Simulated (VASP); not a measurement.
Data:

```xyz
6
Lattice="4.5426 0.0000 0.0000 0.0000 4.5426 0.0000 0.0000 0.0000 3.1867" Properties=species:S:1:pos:R:3 pbc="T T T"
Ir     0.0000     0.0000     0.0000
Ir     2.2713     2.2713     1.5933
O      1.4005     1.4005     0.0000
O      3.6718     0.8708     1.5933
O      0.8708     3.6718     1.5933
O      3.1422     3.1422     0.0000
```

These are PBE GGA, VASP's PBE PAW potentials (set 64) (plane waves; VASP) values and carry that method's errors. Numerical set-up: 600 eV cut-off, 10×10×14 Γ-centred mesh, first-order Methfessel-Paxton smearing of 0.10 eV, potentials Ir O.

Each row applies one change to this cell, which was relaxed at other settings and keeps the small stress of the first row; at a fixed cut-off the stress holds a Pulay part, so it need not integrate to ΔE exactly. Stress is in GPa, positive when the cell is compressed.

| change | ΔE (meV/atom) | σxx | σyy | σzz | largest shear component, with its sign (GPa) |
|---|---|---|---|---|---|
| none | 0.0 | -0.28 | -0.28 | -0.07 | 0.00 |
| isotropic strain of +0.5 % with the ions relaxed | 1.9 | -3.90 | -3.90 | -4.70 | 0.00 |
| isotropic strain of -0.5 % | 2.4 | 3.57 | 3.57 | 5.20 | 0.00 |
| isotropic strain of +1.0 % with the ions relaxed | 7.7 | -7.21 | -7.21 | -9.10 | 0.00 |
| isotropic strain of -1.0 % with the ions relaxed | ___ | ___ | ___ | ___ | ___ |
| isotropic strain of -1.5 % with the ions relaxed | 21.0 | 12.34 | 12.34 | 16.72 | 0.00 |
| isotropic strain of +2.0 % with the ions relaxed | ___ | ___ | ___ | ___ | ___ |
| isotropic strain of -2.0 % with the ions relaxed | 37.7 | 17.25 | 17.25 | 23.16 | 0.00 |
| isotropic strain of +2.5 % with the ions relaxed | 47.1 | -15.61 | -15.61 | -20.37 | 0.00 |
| isotropic strain of -2.5 % with the ions relaxed | 59.8 | 22.54 | 22.54 | 30.08 | 0.00 |
| isotropic strain of +3.0 % with the ions relaxed | 66.8 | -17.94 | -17.94 | -23.59 | 0.00 |
| isotropic strain of -3.0 % with the ions relaxed | 87.6 | 28.23 | 28.23 | 37.52 | 0.00 |

Problem. Fill in the missing entries.

Solution. 
- isotropic strain of +2.0 % with the ions relaxed, ΔE (meV/atom): 30.6
- isotropic strain of +2.0 % with the ions relaxed, σxx: -13.05
- isotropic strain of +2.0 % with the ions relaxed, σyy: -13.05
- isotropic strain of +2.0 % with the ions relaxed, σzz: -16.92
- isotropic strain of +2.0 % with the ions relaxed, largest shear component, with its sign (GPa): 0.00
- isotropic strain of -1.0 % with the ions relaxed, ΔE (meV/atom): 9.3
- isotropic strain of -1.0 % with the ions relaxed, σxx: 7.79
- isotropic strain of -1.0 % with the ions relaxed, σyy: 7.79
- isotropic strain of -1.0 % with the ions relaxed, σzz: 10.75
- isotropic strain of -1.0 % with the ions relaxed, largest shear component, with its sign (GPa): 0.00

Failed runs are left out, and for metals the shear rows, which the mesh's noise covers.

The compound is IrO2 in the rutile structure.
